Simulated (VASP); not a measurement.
A 71-atom supercell of AlN (wurtzite) holds N vacancy in charge state -2. It is relaxed twice in PBE, with the total moment held at 1 and at 3 μB, and each state's energy is then computed in HSE06 with the atoms held fixed. Calculation: HSE06 screened hybrid, VASP's PBE PAW potentials (set 64) (plane waves; VASP). Settings: PREC = Normal, LREAL = Auto, ISYM = 0, NELECT = 285.0, EDIFF = 1E-5, 400 eV cut-off, 1×1×1 Γ-centred mesh, Gaussian smearing of 0.050 eV, potentials Al N.

The cell is charged, with a uniform compensating background. The supercell is sampled at Γ alone, which is coarse: total energies, pressure and levels can be off, energies of defects by several tenths of an eV.

Task: Which spin state lies lower, and by how much?

Result: The state with 1 μB lies lower, by 0.24 eV.

The cell is a supercell with a defect, built from AlN (wurtzite). The cell's shape and the atoms' positions come from PBE relaxations.
